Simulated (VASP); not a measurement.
All values below come from PBE GGA, VASP's PBE PAW potentials (set 64) (plane waves; VASP).

VASP ran on this input.

KPOINTS:
```
Automatic mesh
0
Gamma
6 3 1
0 0 0
```

**POSCAR**
```
SnO2(110) slab
1
    3.2414284937     0.0000000000     0.0000000000
    0.0000000000     6.8330202601     0.0000000000
    0.0000000000     0.0000000000    25.5396416805
O Sn
12 6
Direct
  0.0000000000   0.5000000000   0.3145910000
  0.0000000000   0.0000000000   0.4483640000
  0.5000000000   0.8070000000   0.3662270000
  0.5000000000   0.1930000000   0.3662270000
  0.0000000000   0.5000000000   0.4178630000
  0.0000000000   0.5000000000   0.5821370000
  0.5000000000   0.3070000000   0.5000000000
  0.5000000000   0.6930000000   0.5000000000
  0.0000000000   0.0000000000   0.5516360000
  0.5000000000   0.8070000000   0.6337730000
  0.5000000000   0.1930000000   0.6337730000
  0.0000000000   0.5000000000   0.6854090000
  0.0000000000   0.0000000000   0.3662270000
  0.5000000000   0.5000000000   0.3662270000
  0.0000000000   0.5000000000   0.5000000000
  0.5000000000   0.0000000000   0.5000000000
  0.0000000000   0.0000000000   0.6337730000
  0.5000000000   0.5000000000   0.6337730000
```

INCAR:
```
ALGO=Normal
DIPOL=0.5 0.5 0.5
EDIFF=1E-5
EDIFFG=-0.03
ENCUT=450
GGA=PE
IBRION=2
IDIPOL=3
ISIF=2
ISMEAR=0
LASPH=.TRUE.
LCHARG=.FALSE.
LDIPOL=.TRUE.
LMAXMIX=4
LREAL=Auto
LWAVE=.TRUE.
NELM=100
NELMIN=4
NSW=50
PREC=Normal
SIGMA=0.05
SYSTEM=SnO2(110) slab
```

POTCAR, in this order: O Sn_d (PBE.64 set). Program: vasp_std.

Output of the run:

### OSZICAR
```
...
DAV:   6    -0.109056566241E+03   -0.28550E-04   -0.88021E-05  1855   0.442E-02    0.154E-02
DAV:   7    -0.109056589340E+03   -0.23099E-04   -0.17663E-05  1252   0.216E-02    0.769E-03
DAV:   8    -0.109056619219E+03   -0.29880E-04   -0.82271E-06  1116   0.151E-02    0.332E-03
DAV:   9    -0.109056639488E+03   -0.20269E-04   -0.37445E-06  1139   0.105E-02    0.200E-03
DAV:  10    -0.109056657747E+03   -0.18259E-04   -0.22128E-06  1134   0.743E-03    0.140E-03
DAV:  11    -0.109056670071E+03   -0.12324E-04   -0.14257E-06  1123   0.523E-03    0.114E-03
DAV:  12    -0.109056680559E+03   -0.10488E-04   -0.12682E-06  1118   0.394E-03    0.402E-04
DAV:  13    -0.109056684953E+03   -0.43944E-05   -0.47404E-07  1046   0.303E-03
   5 F= -.10905668E+03 E0= -.10905668E+03  d E =-.141969E+00
       N       E                     dE             d eps       ncg     rms          rms(c)
DAV:   1    -0.109037717718E+03    0.18963E-01   -0.16350E+01  1584   0.141E+01    0.886E-01
DAV:   2    -0.109081863746E+03   -0.44146E-01   -0.49745E-01  1776   0.291E+00    0.341E-01
DAV:   3    -0.109080765160E+03    0.10986E-02   -0.13955E-02  2024   0.602E-01    0.233E-01
DAV:   4    -0.109080271238E+03    0.49392E-03   -0.33249E-03  2048   0.312E-01    0.945E-02
DAV:   5    -0.109080454064E+03   -0.18283E-03   -0.13656E-03  1824   0.184E-01    0.352E-02
DAV:   6    -0.109080517779E+03   -0.63716E-04   -0.36979E-04  1886   0.884E-02    0.278E-02
DAV:   7    -0.109080516406E+03    0.13732E-05   -0.44335E-05  1582   0.379E-02
   6 F= -.10908052E+03 E0= -.10908052E+03  d E =-.238315E-01
       N       E                     dE             d eps       ncg     rms          rms(c)
DAV:   1    -0.109080511477E+03    0.63028E-05   -0.46532E-03  1607   0.236E-01    0.126E-02
DAV:   2    -0.109080522968E+03   -0.11492E-04   -0.12759E-04  1662   0.479E-02    0.679E-03
DAV:   3    -0.109080522844E+03    0.12398E-06   -0.29282E-06   953   0.910E-03    0.457E-03
DAV:   4    -0.109080523108E+03   -0.26410E-06   -0.17139E-06   967   0.934E-03
   7 F= -.10908052E+03 E0= -.10908052E+03  d E =-.238382E-01
       N       E                     dE             d eps       ncg     rms          rms(c)
DAV:   1    -0.109065505321E+03    0.15018E-01   -0.15427E+01  1528   0.132E+01    0.795E-01
DAV:   2    -0.109102916326E+03   -0.37411E-01   -0.42026E-01  1696   0.255E+00    0.307E-01
DAV:   3    -0.109101829530E+03    0.10868E-02   -0.92874E-03  2080   0.529E-01    0.202E-01
DAV:   4    -0.109101422961E+03    0.40657E-03   -0.28402E-03  2292   0.350E-01    0.748E-02
DAV:   5    -0.109101642963E+03   -0.22000E-03   -0.16662E-03  1920   0.179E-01    0.328E-02
DAV:   6    -0.109101664646E+03   -0.21684E-04   -0.16947E-04  1727   0.604E-02    0.210E-02
DAV:   7    -0.109101675815E+03   -0.11168E-04   -0.12924E-05  1074   0.320E-02    0.105E-02
DAV:   8    -0.109101689351E+03   -0.13536E-04   -0.12688E-05  1108   0.188E-02    0.383E-03
DAV:   9    -0.109101699890E+03   -0.10539E-04   -0.38516E-06  1059   0.104E-02    0.195E-03
DAV:  10    -0.109101712534E+03   -0.12644E-04   -0.19472E-06  1075   0.735E-03    0.152E-03
DAV:  11    -0.109101720025E+03   -0.74910E-05   -0.85419E-07  1080   0.482E-03
   8 F= -.10910172E+03 E0= -.10910172E+03  d E =-.211969E-01
       N       E                     dE             d eps       ncg     rms          rms(c)
DAV:   1    -0.109090232154E+03    0.11480E-01   -0.64783E+00  1528   0.853E+00    0.512E-01
DAV:   2    -0.109105564901E+03   -0.15333E-01   -0.17399E-01  1665   0.164E+00    0.196E-01
DAV:   3    -0.109105165931E+03    0.39897E-03   -0.37676E-03  2060   0.333E-01    0.130E-01
DAV:   4    -0.109105082348E+03    0.83582E-04   -0.11340E-03  2231   0.225E-01    0.478E-02
DAV:   5    -0.109105202458E+03   -0.12011E-03   -0.68132E-04  1904   0.115E-01    0.209E-02
DAV:   6    -0.109105220630E+03   -0.18172E-04   -0.74549E-05  1626   0.393E-02    0.135E-02
DAV:   7    -0.109105230381E+03   -0.97510E-05   -0.49358E-06  1007   0.226E-02
   9 F= -.10910523E+03 E0= -.10910523E+03  d E =-.247073E-01
       N       E                     dE             d eps       ncg     rms          rms(c)
DAV:   1    -0.109101738235E+03    0.34824E-02   -0.76626E+00  1512   0.969E+00    0.540E-01
DAV:   2    -0.109121467315E+03   -0.19729E-01   -0.21372E-01  1679   0.177E+00    0.196E-01
DAV:   3    -0.109121563511E+03   -0.96197E-04   -0.58398E-03  2067   0.340E-01    0.141E-01
DAV:   4    -0.109121668108E+03   -0.10460E-03   -0.69491E-04  1930   0.132E-01    0.741E-02
DAV:   5    -0.109121813965E+03   -0.14586E-03   -0.21817E-04  1819   0.769E-02    0.212E-02
DAV:   6    -0.109121858122E+03   -0.44157E-04   -0.70284E-05  1704   0.382E-02    0.112E-02
DAV:   7    -0.109121860916E+03   -0.27944E-05   -0.56544E-06  1008   0.121E-02
  10 F= -.10912186E+03 E0= -.10912186E+03  d E =-.166305E-01
       N       E                     dE             d eps       ncg     rms          rms(c)
DAV:   1    -0.109097663572E+03    0.24195E-01   -0.15087E+01  1512   0.136E+01    0.762E-01
DAV:   2    -0.109136951304E+03   -0.39288E-01   -0.42463E-01  1675   0.249E+00    0.278E-01
DAV:   3    -0.109137161323E+03   -0.21002E-03   -0.11595E-02  2096   0.486E-01    0.199E-01
DAV:   4    -0.109137204338E+03   -0.43014E-04   -0.14133E-03  1916   0.189E-01    0.105E-01
DAV:   5    -0.109137485687E+03   -0.28135E-03   -0.41671E-04  1920   0.110E-01    0.315E-02
DAV:   6    -0.109137569794E+03   -0.84107E-04   -0.14815E-04  1752   0.555E-02    0.159E-02
DAV:   7    -0.109137572239E+03   -0.24446E-05   -0.12249E-05  1040   0.175E-02
  11 F= -.10913757E+03 E0= -.10913757E+03  d E =-.323419E-01
       N       E                     dE             d eps       ncg     rms          rms(c)
DAV:   1    -0.108978142049E+03    0.15943E+00   -0.60296E+01  1536   0.273E+01    0.156E+00
DAV:   2    -0.109141951417E+03   -0.16381E+00   -0.17785E+00  1672   0.507E+00    0.590E-01
DAV:   3    -0.109142341404E+03   -0.38999E-03   -0.49463E-02  2128   0.106E+00    0.416E-01
DAV:   4    -0.109142048309E+03    0.29310E-03   -0.62968E-03  1935   0.404E-01    0.220E-01
DAV:   5    -0.109142807661E+03   -0.75935E-03   -0.16181E-03  2007   0.230E-01    0.732E-02
DAV:   6    -0.109143094075E+03   -0.28641E-03   -0.66969E-04  1808   0.116E-01    0.316E-02
DAV:   7    -0.109143105044E+03   -0.10969E-04   -0.89566E-05  1712   0.430E-02    0.212E-02
DAV:   8    -0.109143109503E+03   -0.44595E-05   -0.88833E-06  1067   0.186E-02
  12 F= -.10914311E+03 E0= -.10914311E+03  d E =-.378791E-01
       N       E                     dE             d eps       ncg     rms          rms(c)
DAV:   1    -0.109126249988E+03    0.16855E-01   -0.71973E+00  1504   0.936E+00    0.526E-01
DAV:   2    -0.109144464856E+03   -0.18215E-01   -0.19965E-01  1708   0.173E+00    0.186E-01
DAV:   3    -0.109144753732E+03   -0.28888E-03   -0.56385E-03  2064   0.329E-01    0.136E-01
DAV:   4    -0.109144939450E+03   -0.18572E-03   -0.57509E-04  1889   0.115E-01    0.749E-02
DAV:   5    -0.109145147038E+03   -0.20759E-03   -0.21469E-04  1888   0.803E-02    0.174E-02
DAV:   6    -0.109145172935E+03   -0.25897E-04   -0.78770E-05  1704   0.383E-02    0.112E-02
DAV:   7    -0.109145173369E+03   -0.43461E-06   -0.31715E-06   977   0.973E-03
  13 F= -.10914517E+03 E0= -.10914517E+03  d E =-.399430E-01
       N       E                     dE             d eps       ncg     rms          rms(c)
DAV:   1    -0.109144171670E+03    0.10013E-02   -0.96913E-01  1536   0.343E+00    0.231E-01
DAV:   2    -0.109146820925E+03   -0.26493E-02   -0.30117E-02  1816   0.703E-01    0.747E-02
DAV:   3    -0.109146862003E+03   -0.41078E-04   -0.11338E-03  2152   0.154E-01    0.565E-02
DAV:   4    -0.109146852712E+03    0.92906E-05   -0.13554E-04  1772   0.523E-02    0.285E-02
DAV:   5    -0.109146852930E+03   -0.21830E-06   -0.29198E-05  1468   0.372E-02
  14 F= -.10914685E+03 E0= -.10914685E+03  d E =-.167956E-02
```

OUTCAR:
```
------------------------ aborting loop because EDIFF is reached ----------------------------------------
  FORCE on cell =-STRESS in cart. coord.  units (eV):
  Direction    XX          YY          ZZ          XY          YZ          ZX
  --------------------------------------------------------------------------------------
  Total       -7.6795747      2.4929643     -1.9924706     -0.0000000      0.0000000      0.0000000
  in kB      -21.7512287      7.0609426     -5.6433703     -0.0000000      0.0000000      0.0000000
  external PRESSURE =      -6.7778855 kB  Pullay stress =       0.0000000 kB
  volume of cell :      565.67
      direct lattice vectors                 reciprocal lattice vectors
     3.241428494  0.000000000  0.000000000     0.308505957  0.000000000  0.000000000
     0.000000000  6.833020260  0.000000000     0.000000000  0.146348168  0.000000000
     0.000000000  0.000000000 25.539641681     0.000000000  0.000000000  0.039154817
 POSITION                                       TOTAL-FORCE (eV/Angst)
 -----------------------------------------------------------------------------------
      0.00000      3.41651      8.01797        -0.000000      0.000000     -0.014819
      0.00000      6.83302     11.44871        -0.000000      0.000000     -0.018049
      1.62071      5.56924      9.16262        -0.000000     -0.005714     -0.006061
      1.62071      1.26378      9.16262        -0.000000      0.005714     -0.006061
      0.00000      3.41651     10.67811         0.000000      0.000000     -0.001316
      0.00000      3.41651     14.86153        -0.000000      0.000000      0.001316
      1.62071      2.06219     12.76982        -0.000000      0.007396      0.000000
      1.62071      4.77083     12.76982        -0.000000     -0.007396      0.000000
      0.00000      6.83302     14.09093         0.000000      0.000000      0.018049
      1.62071      5.56924     16.37702         0.000000     -0.005714      0.006061
      1.62071      1.26378     16.37702        -0.000000      0.005714      0.006061
      0.00000      3.41651     17.52167        -0.000000      0.000000      0.014819
      0.00000      6.83302      9.42352        -0.000000      0.000000      0.026327
      1.62071      3.41651      9.20923        -0.000000      0.000000      0.003678
      0.00000      3.41651     12.76982        -0.000000      0.000000      0.000000
      1.62071      6.83302     12.76982        -0.000000      0.000000      0.000000
      0.00000      6.83302     16.11612        -0.000000      0.000000     -0.026327
      1.62071      3.41651     16.33041        -0.000000      0.000000     -0.003678
 -----------------------------------------------------------------------------------
    total drift:                                0.000000      0.000000      0.000000
  FREE ENERGIE OF THE ION-ELECTRON SYSTEM (eV)
  ---------------------------------------------------
  free  energy   TOTEN  =      -109.1468529303 eV

  energy  without entropy=     -109.1468529303  energy(sigma->0) =     -109.14685293

 reached required accuracy - stopping structural energy minimisation
```
(Selected blocks of OUTCAR.)

**CONTCAR**
```
SnO2(110) slab
   1.00000000000000
     3.2414284937000000    0.0000000000000000    0.0000000000000000
     0.0000000000000000    6.8330202600999996    0.0000000000000000
     0.0000000000000000    0.0000000000000000   25.5396416805000008
  O               Sn
    12     6
Direct
     0.0000000000000000    0.5000000000000000    0.3139421560004445
     0.0000000000000000    1.0000000000000000    0.4482720996972518
     0.5000000000000000    0.8150487968250376    0.3587606186508396
     0.5000000000000000    0.1849512031749624    0.3587606186508396
     0.0000000000000000    0.5000000000000000    0.4180994620083564
     0.0000000000000000    0.5000000000000000    0.5819005379916435
     0.5000000000000000    0.3017977193791169    0.5000000000000000
     0.5000000000000000    0.6982022806208832    0.5000000000000000
     0.0000000000000000    1.0000000000000000    0.5517279003027481
     0.5000000000000000    0.8150487968250376    0.6412393813491604
     0.5000000000000000    0.1849512031749624    0.6412393813491604
     0.0000000000000000    0.5000000000000000    0.6860578439995556
     0.0000000000000000    1.0000000000000000    0.3689763015665604
     0.5000000000000000    0.5000000000000000    0.3605857798552788
     0.0000000000000000    0.5000000000000000    0.5000000000000000
     0.5000000000000000    1.0000000000000000    0.5000000000000000
     0.0000000000000000    1.0000000000000000    0.6310236984334396
     0.5000000000000000    0.5000000000000000    0.6394142201447212
```

At this cut-off the stress carries a Pulay error, which pulls relaxed volumes low.

The cell is a thin slab with vacuum, built from SnO2 (rutile): (110) face.
